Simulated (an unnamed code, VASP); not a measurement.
# Cross-check of SiTe2 (1T-SiTe2 bilayer, AA) between VASP and the unnamed code, part 2 of 2

One calculation is typed for both programs; each brings its own data sets. How far apart do they land? Of the first pair: The structure shown is the start of the unnamed-code relaxation below; VASP solves that cell, so the two are compared at the walk's first step.

VASP 6.6.1 and the unnamed code.

So far: The structure; the unnamed code: relaxation, PBE with D4; VASP: single point, PBE with D4, start cell, pair 1.

## (3) VASP: single point, PBE with D4, start cell, pair 1 (continued)

Level of this step: PBE with D4; plane waves and PAW (Te, Si) (VASP).

Numbers of over 12 decimals in the logs are rounded to 6 here.

OUTCAR, selected parts (step 3):

```text
ion  position               nearest neighbor table
   1  0.667  0.333  0.410-   5 2.40   5 2.40   5 2.40   2 3.36   2 3.36   2 3.36
   2  0.333  0.667  0.466-   5 2.40   5 2.40   5 2.40   1 3.36   1 3.36   1 3.36
   3  0.667  0.333  0.534-   6 2.40   6 2.40   6 2.40   4 3.36   4 3.36   4 3.36
   4  0.333  0.667  0.590-   6 2.40   6 2.40   6 2.40   3 3.36   3 3.36   3 3.36
   5  0.000  0.000  0.438-   2 2.40   1 2.40   2 2.40   1 2.40   2 2.40   1 2.40
   6  0.000  0.000  0.562-   3 2.40   4 2.40   3 2.40   4 2.40   3 2.40   4 2.40

  LATTYP: Found a hexagonal cell.
 ALAT       =     3.4225970000
 C/A-ratio  =    14.1533724245

 Subroutine GETGRP returns: Found 12 space group operations
 (whereof 12 operations were pure point group operations)

The static configuration has the point symmetry D_3d.

 Found     19 irreducible k-points:

   k-points           NKPTS =     19   k-points in BZ     NKDIM =     19   number of bands    NBANDS=     22

   dimension x,y,z NGX =    24 NGY =   24 NGZ =  320
   dimension x,y,z NGXF=    48 NGYF=   48 NGZF=  640

   ENCUT  =  400.0 eV  29.40 Ry    5.42 a.u.   5.58  5.58 79.00*2*pi/ulx,y,z

   NELECT =      32.0000    total number of electrons

 k-points in reciprocal lattice and weights: Automatic mesh
   0.00000000  0.00000000  0.00000000       0.007
   0.08333333  0.00000000  0.00000000       0.042
   0.16666667  0.00000000  0.00000000       0.042
   0.25000000  0.00000000  0.00000000       0.042
   0.33333333 -0.00000000  0.00000000       0.042
   0.41666667 -0.00000000  0.00000000       0.042
   0.50000000  0.00000000  0.00000000       0.021
   0.08333333  0.08333333  0.00000000       0.042
   0.16666667  0.08333333  0.00000000       0.083
[...]
0.33333333  0.25000000  0.00000000       0.083
   0.33333333  0.33333333  0.00000000       0.014

 dipolmoment           0.000000      0.000000      0.000000 electrons x Angstroem

 average (electrostatic) potential at core
       1 -95.4888       2 -95.4971       3 -95.4971       4 -95.4888       5 -91.0387
       6 -91.0387

 E-fermi :  -0.9688

 k-point     1 :       0.0000    0.0000    0.0000
  band No.  band energies     occupation
    ...
     12      -2.0991      2.00000
     13      -1.4362      1.99983
     14      -1.4362      1.99983
     15      -1.3856      1.99952
     16      -1.3856      1.99952
     17       1.9112      0.00000
     18       1.9492      0.00000
     19       2.8790      0.00000
     20       2.9871      0.00000
     21       3.0028      0.00000
    ...

 k-point     2 :       0.0833    0.0000    0.0000
  band No.  band energies     occupation
    ...
     11      -2.7714      2.00000
     12      -2.0634      2.00000
     13      -1.7333      2.00000
     14      -1.6807      2.00000
     15      -0.9258      0.59499
     16      -0.8663      0.22835
     17       2.2065      0.00000
     18       2.3536      0.00000
     19       2.9009      0.00000
     20       2.9310      0.00000
    ...

 k-point     3 :       0.1667    0.0000    0.0000
  band No.  band energies     occupation
    ...
     10      -3.6273      2.00000
     11      -3.4311      2.00000
     12      -2.9426      2.00000
     13      -2.8611      2.00000
     14      -1.9192      2.00000
     15      -0.7085      0.01090
     16      -0.5876      0.00098
     17       0.9323      0.00000
     18       1.1866      0.00000
     19       3.2269      0.00000
    ...

  DFT-D4 for vdW energy calculation

  Edisp (eV):   -3.15156

  Total      32.07949    32.07949    34.36717     0.00001     0.00000    -0.00000
  in kB     104.58758   104.58758   112.04605     0.00002     0.00000    -0.00000
  external pressure =      107.07 kB  Pullay stress =        0.00 kB

  energy-cutoff  :      400.00
  volume of cell :      491.43
      direct lattice vectors                 reciprocal lattice vectors
     3.422597000  0.000000000  0.000000000     0.292175795  0.168687722  0.000000000
    -1.711298000  2.964056000  0.000000000     0.000000000  0.337375542  0.000000000
     0.000000000  0.000000000 48.441290000     0.000000000  0.000000000  0.020643546

 POSITION                                       TOTAL-FORCE (eV/Angst)
 -----------------------------------------------------------------------------------
      1.71130      0.98802     19.85000        -0.000000     -0.000000     -6.219023
      0.00000      1.97604     22.57064         0.000000      0.000000      6.046364
      1.71130      0.98802     25.87065        -0.000000     -0.000000     -6.046364
      0.00000      1.97604     28.59129         0.000000      0.000000      6.219023
      0.00000      0.00000     21.21032        -0.000000     -0.000000     -0.002900
      0.00000      0.00000     27.23097        -0.000000      0.000000      0.002900
 -----------------------------------------------------------------------------------
    total drift:                                0.000000     -0.000000      0.000000

  FREE ENERGIE OF THE ION-ELECTRON SYSTEM (eV)
  ---------------------------------------------------
  free  energy   TOTEN  =       -20.2600911714 eV

  energy  without entropy=      -20.2408596612  energy(sigma->0) =      -20.25047542

 vacuum level on the upper side and lower side of the slab         3.730         3.730

 total charge
# of ion       s       p       d       tot
------------------------------------------
    1        1.395   2.163   0.102   3.660
    2        1.396   2.163   0.105   3.665
    3        1.396   2.163   0.105   3.665
    4        1.395   2.163   0.102   3.660
    5        0.756   1.004   0.000   1.760
    6        0.756   1.004   0.000   1.760
--------------------------------------------------
tot          7.094  10.661   0.414  18.170

[... 3 further parts left out ...]
```

## (4) Comparison

Known differences besides the potentials themselves: the unnamed code cuts the interaction across the vacuum, VASP repeats the sheet with a dipole correction (LDIPOL); the data sets hold 72 valence electrons in the unnamed code (on its default PAW (the set named soft_2) files) and 32 in VASP; the cutoff is 420 eV in the unnamed code and 400 eV in VASP. Total energies have different zeros and are not compared.

Forces (eV/Å; atoms numbered as in POSCAR):

```csv
atom,"unnamed code x, y, z","VASP x, y, z"
Te1,"0.000, 0.000, -6.135","0.000, 0.000, -6.219"
Te2,"0.000, 0.000, 5.976","0.000, 0.000, 6.046"
Te3,"0.000, 0.000, -5.976","0.000, 0.000, -6.046"
Te4,"0.000, 0.000, 6.135","0.000, 0.000, 6.219"
Si5,"0.000, 0.000, 0.002","0.000, 0.000, -0.003"
Si6,"0.000, 0.000, -0.002","0.000, 0.000, 0.003"
```

The forces differ by 37 meV/Å r.m.s., which is 1.3 % of the r.m.s. force of 2.891 eV/Å (both taken over all components). Where the cell holds vacuum, a pressure given here is an average over it and none of the material.

## (5) the unnamed code: relaxation, PBE with D4

This run makes the geometry at which the two programs are then compared.

The structure compared here is the end of the unnamed-code relaxation.

This is the run of step 2 again, met here at its other cell.

## (6) VASP: single point, PBE with D4, relaxed cell, pair 2

The same cell, functional, mesh and smearing now go to VASP, with its own data sets.

INCAR reads:

```
SYSTEM = SiTe2
PREC = Accurate
ENCUT = 400
EDIFF = 1E-06
NELM = 120
ISMEAR = -1
SIGMA = 0.05
LREAL = .FALSE.
ALGO = Normal
GGA = PE
IVDW = 13
NBANDS = 22
LORBIT = 11
LWAVE = .FALSE.
LCHARG = .FALSE.
ISIF = 2
LDIPOL = .TRUE.
IDIPOL = 3
DIPOL = 0.5 0.5 0.5
LVHAR = .TRUE.
LASPH = .TRUE.
GGA_COMPAT = .FALSE.
NELMDL = -8
KPAR = 2
```

POSCAR reads:

```
SiTe2
1.0
    3.7453729585      0.0000000000      0.0000000000
   -1.8726864792      3.2435881287      0.0000000000
    0.0000000000      0.0000000000     48.4412904214
Te Si
4 2
Direct
    0.6666666667      0.3333333333      0.3986193872
    0.3333333333      0.6666666667      0.4658103994
    0.6666666667      0.3333333333      0.5341896006
    0.3333333333      0.6666666667      0.6013806128
    0.0000000000      0.0000000000      0.4322346701
    0.0000000000      0.0000000000      0.5677653299
```

KPOINTS reads:

```
Automatic mesh
0
Gamma
12 12 1
0 0 0
```

Potentials, in the order of the species: Te and Si (PBE family, release 64).

Launch:

```
mpirun -np 2 vasp_std
```

What it wrote:

```text
[... set-up lines as in an earlier step ...]
 entering main loop
       N       E                     dE             d eps       ncg     rms          rms(c)
DAV:   1     0.212481866424E+03    0.21248E+03   -0.81501E+03   836   0.811E+02
DAV:   2     0.179708582748E+01   -0.21068E+03   -0.20271E+03  1294   0.160E+02
DAV:   3    -0.223430814914E+02   -0.24140E+02   -0.23737E+02  1072   0.621E+01
DAV:   4    -0.231893371421E+02   -0.84626E+00   -0.84336E+00  1242   0.141E+01
[...]
DAV:  27    -0.230379971166E+02   -0.11976E-05   -0.63195E-08   658   0.859E-04    0.155E-03
DAV:  28    -0.230379981960E+02   -0.10794E-05   -0.16506E-08   568   0.481E-04    0.153E-03
DAV:  29    -0.230379993103E+02   -0.11143E-05   -0.12076E-08   598   0.438E-04    0.295E-04
   1 F= -.25521562E+02 E0= -.25512926E+02  d E =-.172707E-01
```

OUTCAR, selected parts (step 6):

```text
  Edisp (eV):   -2.48356

  Total       0.03159     0.03159     0.11232     0.00000     0.00000     0.00000
  in kB       0.08601     0.08601     0.30580     0.00000     0.00000     0.00000
  external pressure =        0.16 kB  Pullay stress =        0.00 kB

 POSITION                                       TOTAL-FORCE (eV/Angst)
 -----------------------------------------------------------------------------------
      1.87269      1.08120     19.30964        -0.000000     -0.000000     -0.019595
     -0.00000      2.16239     22.56446        -0.000000      0.000000      0.012805
      1.87269      1.08120     25.87683         0.000000     -0.000000     -0.012805
     -0.00000      2.16239     29.13165         0.000000      0.000000      0.019595
      0.00000      0.00000     20.93801        -0.000000      0.000000     -0.002829
      0.00000      0.00000     27.50329         0.000000     -0.000000      0.002829
 -----------------------------------------------------------------------------------
    total drift:                               -0.000000     -0.000000     -0.000000

  FREE ENERGIE OF THE ION-ELECTRON SYSTEM (eV)
  ---------------------------------------------------
  free  energy   TOTEN  =       -25.5215615250 eV

  energy  without entropy=      -25.5042908584  energy(sigma->0) =      -25.51292619

[... 1 part as in an earlier step ...]

[... 2 further parts left out ...]
[key lines of the parts left out:]
E-fermi :  -1.6434
```

## (7) Comparison

What differs besides the data sets and the points named for the pairs above, as far as they apply: the data sets hold 72 valence electrons in the unnamed code (on its default PAW (the set named soft_2) files) and 32 in VASP. Total energies have different zeros and are not compared.

The largest component of a force difference here is 19 meV/Å. Where the cell holds vacuum, a pressure given here is an average over it and none of the material.

## (8) Outcome

| Item | Value |
| --- | --- |
| r.m.s. force difference (single point, PBE with D4, start cell, pair 1) | 1.3 % of the r.m.s. force |
| r.m.s. force difference (single point, PBE with D4, relaxed cell, pair 2) | 7.6 meV/Å |

**Reading.** The r.m.s. force difference is 7.6 meV/Å (single point, PBE with D4, relaxed cell, pair 2), within the 12 meV/Å picked in this series as the mark of a large difference. The data sets hold unlike numbers of valence electrons (72 in the unnamed code and 32 in VASP), so part of the differences may come from the potentials. Such differences can come from data sets, numerical settings and the points named under the comparisons, not from the functional's error against experiment.

[Lines on the potential files, build, host, timing and source positions are cut from VASP's logs without a mark.]

[Logs are printed without paths, hosts, clocks, repeated set-up lines and the standing remarks that a program may print on its own settings, such as how far it seeks lower states.]

[Hosts, paths, dates, database ids (printed as entryN), source tags and the programs' standing remarks are cut or masked in the printed files.]

[VASP runs that did not converge can be left out without a line of their own.]
